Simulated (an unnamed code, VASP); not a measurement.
# Au (Au wire along [110], 7 atoms a period) in two plane-wave programs, part 2 of 2

Wanted: the spread between two codes on one cell, functional and k mesh. Of the first pair: The structure shown is the start of the unnamed-code relaxation below; VASP solves that cell, so the two are compared at the walk's first step.

VASP 6.6.1 and the unnamed code.

So far: The starting structure; the unnamed code: relaxation, PBE; VASP: single point, PBE, start cell, pair 1.

## 3. VASP: single point, PBE, start cell, pair 1 (continued)

Level of this step: PBE; plane waves and PAW (Au) (VASP).

Numbers of over 12 decimals in the logs are rounded to 6 here.

OUTCAR, selected parts (step 3):

```text
ion  position               nearest neighbor table
   1  0.500  0.732  0.000-   2 2.94   4 2.94   6 2.94   4 2.94   6 2.94
   2  0.500  0.500  0.000-   1 2.94   7 2.94   4 2.94   5 2.94   6 2.94   3 2.94   3 2.94   4 2.94
                             5 2.94   6 2.94
   3  0.310  0.384  0.500-   4 2.94   7 2.94   7 2.94   2 2.94   2 2.94
   4  0.310  0.616  0.500-   3 2.94   1 2.94   1 2.94   2 2.94   2 2.94
   5  0.690  0.384  0.500-   6 2.94   7 2.94   7 2.94   2 2.94   2 2.94
   6  0.690  0.616  0.500-   5 2.94   1 2.94   1 2.94   2 2.94   2 2.94
   7  0.500  0.268  0.000-   2 2.94   3 2.94   5 2.94   3 2.94   5 2.94

  LATTYP: Found a simple orthorhombic cell.
 ALAT       =     2.9415640000
 B/A-ratio  =     3.7259090742
 C/A-ratio  =     4.3116518967

 Subroutine GETGRP returns: Found  8 space group operations
 (whereof  8 operations were pure point group operations)

The static configuration has the point symmetry D_2h.

 Found     15 irreducible k-points:

   k-points           NKPTS =     15   k-points in BZ     NKDIM =     15   number of bands    NBANDS=     47

   dimension x,y,z NGX =    72 NGY =   84 NGZ =   20
   dimension x,y,z NGXF=   144 NGYF=  168 NGZF=   40

   ENCUT  =  400.0 eV  29.40 Ry    5.42 a.u.  17.87 20.68  4.80*2*pi/ulx,y,z

   NELECT =      77.0000    total number of electrons

 k-points in reciprocal lattice and weights: Automatic mesh
   0.00000000  0.00000000  0.00000000       0.036
   0.00000000  0.00000000  0.03571429       0.071
   0.00000000  0.00000000  0.07142857       0.071
   0.00000000  0.00000000  0.10714286       0.071
   0.00000000  0.00000000  0.14285714       0.071
   0.00000000  0.00000000  0.17857143       0.071
   0.00000000  0.00000000  0.21428571       0.071
   0.00000000  0.00000000  0.25000000       0.071
   0.00000000  0.00000000  0.28571429       0.071
[...]
0.00000000  0.00000000  0.46428571       0.071
   0.00000000  0.00000000  0.50000000       0.036

 average (electrostatic) potential at core
       1 -73.5813       2 -74.1007       3 -73.6567       4 -73.6567       5 -73.6567
       6 -73.6567       7 -73.5813

 E-fermi :  -1.0299

 k-point     1 :       0.0000    0.0000    0.0000
  band No.  band energies     occupation
    ...
     37      -2.5526      2.00000
     38      -2.4855      2.00000
     39      -1.9786      2.00000
     40      -1.9370      2.00000
     41      -1.0448      1.14795
     42      -0.0218      0.00000
     43       0.4953      0.00000
     44       1.0421      0.00000
     45       1.7979      0.00000
     46       2.7597      0.00000
    ...

 k-point     2 :       0.0000    0.0000    0.0357
  band No.  band energies     occupation
    ...
     37      -2.5737      2.00000
     38      -2.5111      2.00000
     39      -1.9259      2.00000
     40      -1.9133      2.00000
     41      -1.0060      0.76498
     42      -0.0041      0.00000
     43       0.5585      0.00000
     44       1.0921      0.00000
     45       1.8513      0.00000
     46       2.7917      0.00000
    ...

 k-point     3 :       0.0000    0.0000    0.0714
  band No.  band energies     occupation
    ...
     36      -2.7571      2.00000
     37      -2.6276      2.00000
     38      -2.5567      2.00000
     39      -1.8442      2.00000
     40      -1.7966      2.00000
     41      -0.8962      0.12905
     42       0.0482      0.00000
     43       0.7381      0.00000
     44       1.2371      0.00000
     45       2.0062      0.00000
    ...

  Total       -3.8745799     -3.8438885    -11.0190254      0.0000000      0.0000000      0.0000000
  in kB      -15.1818382    -15.0615795    -43.1760510      0.0000000      0.0000000      0.0000000
  external PRESSURE =     -24.4731563 kB  Pullay stress =       0.0000000 kB

  energy-cutoff  :      400.00
  volume of cell :      408.89
      direct lattice vectors                 reciprocal lattice vectors
    10.960000000  0.000000000  0.000000000     0.091240876  0.000000000  0.000000000
     0.000000000 12.683000000  0.000000000     0.000000000  0.078845699  0.000000000
     0.000000000  0.000000000  2.941564000     0.000000000  0.000000000  0.339955208

 POSITION                                       TOTAL-FORCE (eV/Angst)
 -----------------------------------------------------------------------------------
      5.48000      9.28306      0.00000         0.000000     -0.429772     -0.000000
      5.48000      6.34150      0.00000         0.000000     -0.000000     -0.000000
      3.40000      4.87072      1.47078         0.470884      0.175558     -0.000000
      3.40000      7.81228      1.47078         0.470884     -0.175558     -0.000000
      7.56000      4.87072      1.47078        -0.470884      0.175558      0.000000
      7.56000      7.81228      1.47078        -0.470884     -0.175558      0.000000
      5.48000      3.39994      0.00000         0.000000      0.429772     -0.000000
 -----------------------------------------------------------------------------------
    total drift:                               -0.000000     -0.000000      0.000000

  FREE ENERGIE OF THE ION-ELECTRON SYSTEM (eV)
  ---------------------------------------------------
  free  energy   TOTEN  =       -18.3061831071 eV

  energy  without entropy=      -18.2769448613  energy(sigma->0) =      -18.29156398

 total charge
# of ion       s       p       d       tot
------------------------------------------
    1        0.539   0.175   8.805   9.519
    2        0.474   0.284   8.809   9.566
    3        0.540   0.176   8.805   9.520
    4        0.540   0.176   8.805   9.520
    5        0.540   0.176   8.805   9.520
    6        0.540   0.176   8.805   9.520
    7        0.539   0.175   8.805   9.519
--------------------------------------------------
tot          3.711   1.337  61.636  66.685

[... 3 further parts left out ...]
```

## 4. Side by side

Known differences besides the potentials themselves: the data sets hold 133 valence electrons in the unnamed code (on its PAW soft_1 files) and 77 in VASP; the cutoff is 420 eV in the unnamed code and 400 eV in VASP. Total energies have different zeros and are not compared.

Forces (eV/Å; atoms numbered as in POSCAR):

```
atom        unnamed x, y, z           VASP x, y, z
 Au1   0.000, -0.424, 0.000   0.000, -0.430, 0.000
 Au2    0.000, 0.000, 0.000    0.000, 0.000, 0.000
 Au3    0.465, 0.175, 0.000    0.471, 0.176, 0.000
 Au4   0.465, -0.175, 0.000   0.471, -0.176, 0.000
 Au5   -0.465, 0.175, 0.000   -0.471, 0.176, 0.000
 Au6  -0.465, -0.175, 0.000  -0.471, -0.176, 0.000
 Au7    0.000, 0.424, 0.000    0.000, 0.430, 0.000
```

The forces differ by 3.1 meV/Å r.m.s., which is 1.2 % of the r.m.s. force of 0.256 eV/Å (both taken over all components).

## 5. The unnamed code: relaxation, PBE

This run makes the geometry at which the two programs are then compared. The cell compared in this pair holds 382.42 Å³, against 408.89 Å³ for the pair before.

The structure compared here is the end of the unnamed-code relaxation.

This is the run of step 2 again, met here at its other cell.

## 6. VASP: single point, PBE, cell relaxed in part, pair 2

The same cell, functional, mesh and smearing now go to VASP, with its own data sets.

INCAR

```
SYSTEM = Au
PREC = Accurate
ENCUT = 500
EDIFF = 1E-06
NELM = 120
ISMEAR = -1
SIGMA = 0.05
LREAL = .FALSE.
ALGO = Normal
GGA = PE
NBANDS = 47
LASPH = .TRUE.
LORBIT = 11
LWAVE = .FALSE.
LCHARG = .FALSE.
ISIF = 2
GGA_COMPAT = .FALSE.
KPAR = 2
```

POSCAR

```
Au
1.0
   10.9600000000      0.0000000000      0.0000000000
    0.0000000000     12.6830000000      0.0000000000
    0.0000000000      0.0000000000      2.7510802085
Au
7
Direct
    0.5000000000      0.7294907693      0.0000000000
    0.5000000000      0.5000000000      0.0000000000
    0.3087435117      0.3856379969      0.5000000000
    0.3087435117      0.6143620031      0.5000000000
    0.6912564883      0.3856379969      0.5000000000
    0.6912564883      0.6143620031      0.5000000000
    0.5000000000      0.2705092307      0.0000000000
```

KPOINTS

```
Automatic mesh
0
Gamma
1 1 28
0 0 0
```

The projector-augmented-wave data sets are Au (PBE family, release 64).

On the command line:

```
> mpirun -np 2 vasp_std
```

What it wrote:

```text
[... set-up lines as in an earlier step ...]
 entering main loop
       N       E                     dE             d eps       ncg     rms          rms(c)
DAV:   1     0.497306106147E+03    0.49731E+03   -0.31833E+04  1410   0.131E+03
DAV:   2     0.146143767919E+02   -0.48269E+03   -0.44832E+03  1690   0.260E+02
DAV:   3    -0.193528591377E+02   -0.33967E+02   -0.31457E+02  1655   0.621E+01
DAV:   4    -0.201541217810E+02   -0.80126E+00   -0.79700E+00  1560   0.101E+01
[...]
DAV:  17    -0.187471535219E+02   -0.47810E-05   -0.75783E-07  1055   0.158E-03    0.492E-04
DAV:  18    -0.187471558895E+02   -0.23676E-05   -0.50180E-07   952   0.134E-03    0.181E-04
DAV:  19    -0.187471561314E+02   -0.24194E-06   -0.77531E-08   950   0.598E-04
   1 F= -.18747156E+02 E0= -.18736125E+02  d E =-.220629E-01
```

From OUTCAR (step 6):

```text
  Total       -0.1117464     -0.3805442     -0.1506820      0.0000000      0.0000000      0.0000000
  in kB       -0.4681749     -1.5943362     -0.6313005      0.0000000      0.0000000      0.0000000
  external PRESSURE =      -0.8979372 kB  Pullay stress =       0.0000000 kB

 POSITION                                       TOTAL-FORCE (eV/Angst)
 -----------------------------------------------------------------------------------
      5.48000      9.25213      0.00000         0.000000     -0.010034     -0.000000
      5.48000      6.34150      0.00000         0.000000      0.000000     -0.000000
      3.38383      4.89105      1.37554         0.005896      0.008311     -0.000000
      3.38383      7.79195      1.37554         0.005896     -0.008311      0.000000
      7.57617      4.89105      1.37554        -0.005896      0.008311     -0.000000
      7.57617      7.79195      1.37554        -0.005896     -0.008311      0.000000
      5.48000      3.43087      0.00000         0.000000      0.010034     -0.000000
 -----------------------------------------------------------------------------------
    total drift:                               -0.000000     -0.000000     -0.000000

  FREE ENERGIE OF THE ION-ELECTRON SYSTEM (eV)
  ---------------------------------------------------
  free  energy   TOTEN  =       -18.7471561314 eV

  energy  without entropy=      -18.7250931842  energy(sigma->0) =      -18.73612466

[... 1 part as in an earlier step ...]

[... 2 further parts left out ...]
[key lines of the parts left out:]
E-fermi :  -0.7779
```

## 7. Differences

What differs besides the data sets and the points named for the pairs above, as far as they apply: the data sets hold 133 valence electrons in the unnamed code (on its PAW soft_1 files) and 77 in VASP; the cutoff is 420 eV in the unnamed code and 500 eV in VASP; the unnamed code's pressure holds a Pulay correction, VASP's none. Total energies have different zeros and are not compared.

The two programs side by side:

```csv
quantity,unnamed code,VASP,difference
pressure (GPa),-0.03,-0.09,+0.06
```

The largest component of a force difference here is 8 meV/Å.

## 8. What came out

```json
{"r.m.s. force difference (single point, PBE, start cell, pair 1)": "1.2 % of the r.m.s. force", "difference in pressure (single point, PBE, cell relaxed in part, pair 2)": "0.065 GPa"}
```

In words: The r.m.s. force difference is 1.2 % of the r.m.s. force (single point, PBE, start cell, pair 1), within the 3 % picked in this series as the mark of a large difference. The data sets hold unlike numbers of valence electrons (133 in the unnamed code and 77 in VASP), so part of the differences may come from the potentials. How closely two codes agree says nothing of how well the functional describes the real material.

[Lines on the potential files, build, host, timing and source positions are cut from VASP's logs without a mark.]

[Logs are printed without paths, hosts, clocks, repeated set-up lines and the standing remarks that a program may print on its own settings, such as how far it seeks lower states.]

[Hosts, paths, dates, database ids (printed as entryN), source tags and the programs' standing remarks are cut or masked in the printed files.]

[VASP runs that did not converge can be left out without a line of their own.]
